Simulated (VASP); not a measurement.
# LuSb (CsCl type) (Pm-3m) in VASP: notebook

Runs on LuSb (CsCl type). Level: LDA. Tasks: relaxation of cell and atoms.

Everything below comes from runs of VASP 6.6.1. Logs are shortened: lines on timing, memory, paths and dates and some standing lists are left out, and cuts for length are marked.

### 1 The cell of the first run

It takes space group Pm-3m (No. 221, cubic). Conventional cell: a = 3.272 Å, b = 3.272 Å, c = 3.272 Å, α = 90.00°, β = 90.00°, γ = 90.00°. Within 3.7 Å of Lu (site symmetry m-3m) lie 8 Sb at 2.83 Å and 6 Lu at 3.27 Å. Within 3.7 Å of Sb (site symmetry m-3m) lie 8 Lu at 2.83 Å and 6 Sb at 3.27 Å.

### 2 Relaxation of cell and atoms, LDA, target pressure 45 GPa, at which the enthalpy is minimised

The input, INCAR:

```
SYSTEM = LuSb
  ALGO = Normal
  EDIFF = 1E-6
  EDIFFG = -0.005
  ENCUT = 600
  GGA = CA
  IBRION = 2
  ISIF = 3
  ISMEAR = -1
  LASPH = .TRUE.
  LCHARG = .FALSE.
  LREAL = .FALSE.
  LWAVE = .FALSE.
  NELM = 100
  NSW = 32
  PREC = Accurate
  PSTRESS = 450.0
  SIGMA = 0.1
```

The input, KPOINTS:

```
k-points
0
G
  12 12 12
  0 0 0
```

The input, POSCAR:

```
LuSb
1.0
    3.2721532026      0.0000000000      0.0000000000
    0.0000000000      3.2721532026      0.0000000000
    0.0000000000      0.0000000000      3.2721532026
Lu Sb
1 1
Direct
    0.0000000000      0.0000000000      0.0000000000
    0.5000000000      0.5000000000      0.5000000000
```

Potentials or basis: VASP PAW PBE potentials, release 64 (Lu, Sb).

Started as:

```bash
cat potpaw_PBE.64/Lu/POTCAR potpaw_PBE.64/Sb/POTCAR > POTCAR
mpirun -np 1 vasp_std > vasp.out
```

OUTCAR:

```text
SYSTEM = LuSb
   EDIFF = 1E-6
   EDIFFG = -0.005
   ENCUT = 600
   GGA = CA
   IBRION = 2
   ISIF = 3
   ISMEAR = -1
   LASPH = .TRUE.
   LREAL = .FALSE.
   NELM = 100
   NSW = 32
   PREC = Accurate
   PSTRESS = 450.0

 ion  position               nearest neighbor table
   1  0.000  0.000  0.000-   2 2.83   2 2.83   2 2.83   2 2.83   2 2.83   2 2.83   2 2.83   2 2.83

   2  0.500  0.500  0.500-   1 2.83   1 2.83   1 2.83   1 2.83   1 2.83   1 2.83   1 2.83   1 2.83

  LATTYP: Found a simple cubic cell.
 ALAT       =     3.2721532026

  Lattice vectors:

 A1 = (   3.2721532026,   0.0000000000,   0.0000000000)
 A2 = (   0.0000000000,   3.2721532026,   0.0000000000)
 A3 = (   0.0000000000,   0.0000000000,   3.2721532026)

Analysis of symmetry for initial positions (statically):
=====================================================================
 Subroutine PRICEL returns:
 Original cell was already a primitive cell.

 Routine SETGRP: Setting up the symmetry group for a
 simple cubic supercell.

 Subroutine GETGRP returns: Found 48 space group operations
 (whereof 48 operations were pure point group operations)
 out of a pool of 48 trial point group operations.

The static configuration has the point symmetry O_h .

Analysis of symmetry for dynamics (positions and initial velocities):
=====================================================================
 Subroutine PRICEL returns:
 Original cell was already a primitive cell.

 Routine SETGRP: Setting up the symmetry group for a
 simple cubic supercell.

 Subroutine GETGRP returns: Found 48 space group operations
 (whereof 48 operations were pure point group operations)
 out of a pool of 48 trial point group operations.

The dynamic configuration has the point symmetry O_h .

 Subroutine INISYM returns: Found 48 space group operations
 (whereof 48 operations are pure point group operations),
 and found     1 'primitive' translations

----------------------------------------------------------------------------------------

                                     Primitive cell

  volume of cell :      35.0349

  direct lattice vectors                    reciprocal lattice vectors
     3.272153203  0.000000000  0.000000000     0.305609163  0.000000000  0.000000000
     0.000000000  3.272153203  0.000000000     0.000000000  0.305609163  0.000000000
     0.000000000  0.000000000  3.272153203     0.000000000  0.000000000  0.305609163

  length of vectors
     3.272153203  3.272153203  3.272153203     0.305609163  0.305609163  0.305609163

  position of ions in fractional coordinates (direct lattice)
     0.000000000  0.000000000  0.000000000
     0.500000000  0.500000000  0.500000000

  ion indices of the primitive-cell ions
   primitive index   ion index
                 1           1
                 2           2

----------------------------------------------------------------------------------------

 KPOINTS: k-points

Automatic generation of k-mesh.
 Grid dimensions read from file:
 generate k-points for:   12   12   12

 Generating k-lattice:

  Cartesian coordinates                     Fractional coordinates (reciprocal lattice)
     0.025467430  0.000000000  0.000000000     0.083333333  0.000000000  0.000000000
     0.000000000  0.025467430  0.000000000     0.000000000  0.083333333  0.000000000
     0.000000000  0.000000000  0.025467430     0.000000000  0.000000000  0.083333333

  Length of vectors
     0.025467430  0.025467430  0.025467430

  Shift w.r.t. Gamma in fractional coordinates (k-lattice)
     0.000000000  0.000000000  0.000000000

 Subroutine IBZKPT returns following result:
 ===========================================

 Found     84 irreducible k-points:

 Following reciprocal coordinates:
            Coordinates               Weight
  0.000000  0.000000  0.000000      1.000000
  0.083333  0.000000  0.000000      6.000000
  0.166667  0.000000  0.000000      6.000000
  0.250000  0.000000  0.000000      6.000000
  0.333333  0.000000  0.000000      6.000000
  0.416667  0.000000  0.000000      6.000000
[... 16 lines left out ...]
  0.333333  0.333333  0.000000     12.000000
  0.416667  0.333333  0.000000     24.000000
 [... further k-points ...]
   k-points           NKPTS =     84   k-points in BZ     NKDIM =     84   number of bands    NBANDS=     19
   number of dos      NEDOS =    301   number of ions     NIONS =      2
   total plane-waves  NPLWV =  21952
   dimension x,y,z NGX =    28 NGY =   28 NGZ =   28
   dimension x,y,z NGXF=    56 NGYF=   56 NGZF=   56
   ions per type =               1   1
   NGX,Y,Z   is equivalent  to a cutoff of  14.23, 14.23, 14.23 a.u.
   NGXF,Y,Z  is equivalent  to a cutoff of  28.45, 28.45, 28.45 a.u.
 SYSTEM =  LuSb
   PREC   = accura    normal or accurate (medium, high low for compatibility)
   ISTART =      0    job   : 0-new  1-cont  2-samecut
   ICHARG =      2    charge: 1-file 2-atom 10-const
   ISPIN  =      1    spin polarized calculation?
   LNONCOLLINEAR =      F non collinear calculations
   LSORBIT =      F    spin-orbit coupling
   LASPH  =      T    aspherical Exc in radial PAW
   ENCUT  =  600.0 eV  44.10 Ry    6.64 a.u.   6.54  6.54  6.54*2*pi/ulx,y,z
   NELM   =    100;   NELMIN=  2; NELMDL= -5     # of ELM steps
   EDIFF  = 0.1E-05   stopping-criterion for ELM
   LREAL  =      F    real-space projection
   EDIFFG = -.5E-02   stopping-criterion for IOM
   NSW    =     32    number of steps for IOM
   IBRION =      2    ionic relax: 0-MD 1-quasi-New 2-CG
   NFREE  =      1    steps in history (QN), initial steepest desc. (CG)
   ISIF   =      3    stress and relaxation
   ISYM   =      2    0-nonsym 1-usesym 2-fastsym
   POTIM  = 0.5000    time-step for ionic-motion
   TEBEG  =    0.0;   TEEND  =   0.0 temperature during run
   PSTRESS=  450.0 pullay stress
   NELECT =      30.0000    total number of electrons
   NUPDOWN=      -1.0000    fix difference up-down
   EMIN   =  10.00;   EMAX   =-10.00  energy-range for DOS
   EFERMI =   0.00;   METHOD = LEGACY
   ISMEAR =    -1;   SIGMA  =   0.10  broadening in eV -4-tet -1-fermi 0-gaus
   EFERMI_NEDOS =   21; number of points for ismear=-14 and -15
   IALGO  =     38    algorithm
   IMIX   =      4    mixing-type and parameters
     AMIX     =   0.40;   BMIX     =  1.00
     AMIX_MAG =   1.60;   BMIX_MAG =  1.00
  volume/ion in A,a.u.               =      17.52       118.21
  Fermi-wavevector in a.u.,A,eV,Ry     =   1.554587  2.937743 32.881742  2.416740
  Thomas-Fermi vector in A             =   2.658651
   LORBIT       =      0    0 simple, 1 ext, 2 COOP (PROOUT), +10 PAW based schemes
   GGA     = CA    functional components
   LHFCALC =     F    Hartree Fock is set to
   AEXX    =    0.0000 exact exchange contribution
   IVDW    =     0    specifies the selected vdW correction
   LEPSILON=     F    determine dielectric tensor
   LRPA    =     F    only Hartree local field effects (RPA)
 conjugate gradient relaxation of ions
 non-spin polarized calculation
  energy-cutoff  :      600.00
  volume of cell :       35.03
 maximum number of plane-waves:      1193
 NGX is ok and might be reduce to    28
   NGX = 13   NGY = 13   NGZ = 13

--------------------------------------- Ionic step        1  -------------------------------------------

 number of electron      29.9999996 magnetization

 Free energy of the ion-electron system (eV)
  ---------------------------------------------------
  ext. energy  EPLUGINS =         0.00000000
  ---------------------------------------------------
  free energy    TOTEN  =        -9.96182636 eV

  energy without entropy =       -9.90004892  energy(sigma->0) =       -9.93093764

------------------------ aborting loop because EDIFF is reached ----------------------------------------

  FORCE on cell =-STRESS in cart. coord.  units (eV):
  Direction    XX          YY          ZZ          XY          YZ          ZX
  --------------------------------------------------------------------------------------
  -------------------------------------------------------------------------------------
  Total       10.2274431     10.2274431     10.2274431      0.0000000      0.0000000     -0.0000000
  in kB      467.7101220    467.7101220    467.7101220      0.0000000      0.0000000     -0.0000000
  external PRESSURE =      17.7101220 kB  Pullay stress =     450.0000000 kB
[... 213 lines left out ...]
  enthalpy is  TOTEN    =        -0.1227352767 eV   P V=        9.9026163821

--------------------------------------- Ionic step        7  -------------------------------------------

 number of electron      29.9999994 magnetization

 Free energy of the ion-electron system (eV)
  ---------------------------------------------------
  ext. energy  EPLUGINS =         0.00000000
  ---------------------------------------------------
  free energy    TOTEN  =       -10.02573307 eV

  energy without entropy =       -9.96380186  energy(sigma->0) =       -9.99476746

 E-fermi :   9.3376     XC(G=0): -13.0286

 val. band max:        9.3125727315   @ k =   0.2500   0.0833   0.0000
 cond. band min:       9.3517310189   @ k =   0.4167   0.1667   0.0833
 fundamental gap:      0.0391582874
 Fermi energy:         9.3376153042

 k-point     1 :       0.0000    0.0000    0.0000
  band No.  band energies     occupation
      1     -45.9942      2.00000
      2     -16.8457      2.00000
      3     -16.8457      2.00000
      4     -16.8457      2.00000
      5      -4.0520      2.00000
      6       4.6459      2.00000
[... 11 lines left out ...]
     18      14.3079      0.00000
     19      14.3079      0.00000
[... 489 lines left out ...]
      3     -17.2007      2.00000
      4     -16.7449      2.00000
      5      -0.8652      2.00000
      6       3.9571      2.00000
[... 11 lines left out ...]
     18      14.9928      0.00000
     19      15.5505      0.00000

 [... further k-points ...]
[... 5 lines left out ...]
  --------------------------------------------------------------------------------------
  -------------------------------------------------------------------------------------
  Total        9.9088357      9.9088357      9.9088357      0.0000000      0.0000000     -0.0000000
  in kB      450.2652899    450.2652899    450.2652899      0.0000000      0.0000000     -0.0000000
  external PRESSURE =       0.2652899 kB  Pullay stress =     450.0000000 kB
[... 17 lines left out ...]
  FREE ENERGIE OF THE ION-ELECTRON SYSTEM (eV)
  ---------------------------------------------------
  free  energy   TOTEN  =       -10.0257330659 eV

  energy  without entropy=       -9.9638018634  energy(sigma->0) =       -9.99476746

  enthalpy is  TOTEN    =        -0.1227355085 eV   P V=        9.9029975574

 reached required accuracy - stopping structural energy minimisation
```

Run time: 3.9 min. Hardware: 1 thread of Intel Xeon 6975P-C, shared host; peak memory 0.22 GiB.

What came out:

- Free energy: -10.0257 eV
- Relaxed volume: 17.63 Å³/atom
- Relaxed cell: a = 3.279 Å, b = 3.279 Å, c = 3.279 Å, α = 90.00°, β = 90.00°, γ = 90.00°
- Space group after relaxing (to 0.1 Å): Pm-3m (No. 221)
- Energy change on relaxing (the run minimises the enthalpy): -32.0 meV/atom
- Ionic steps: 7
- Pressure after relaxing: 45.0 GPa
- Band gap on the k mesh: zero (bands 15 and 16 overlap by 2.04 eV)

Step by step:
```tsv
step	energy change (eV)	largest force (eV/Å)	pressure (GPa)	volume (Å³)
1	0.0000	0.0000	46.77	35.03
2	-0.2679	0.0000	40.17	36.03
3	-0.0689	0.0000	44.92	35.28
4	-0.0661	0.0000	44.94	35.27
5	-0.0539	0.0000	45.24	35.22
6	-0.0635	0.0000	45.07	35.26
7	-0.0639	0.0000	45.03	35.26
```

Final structure:
```yaml
crystal:
  lattice:
    - [3.27910, 0.00000, 0.00000]
    - [0.00000, 3.27910, 0.00000]
    - [0.00000, 0.00000, 3.27910]
  atoms:
    - { symbol: Lu, position: [0.00000, 0.00000, 0.00000] }
    - { symbol: Sb, position: [0.50000, 0.50000, 0.50000] }
```

Caveat: the cell is relaxed towards a set pressure, so the run minimises the enthalpy, not the energy; the PAW data sets were made with another functional, which shifts forces and pressure a little; spin-orbit coupling is left out, which moves the levels of the heavy elements.

[end of part 1 of 2]
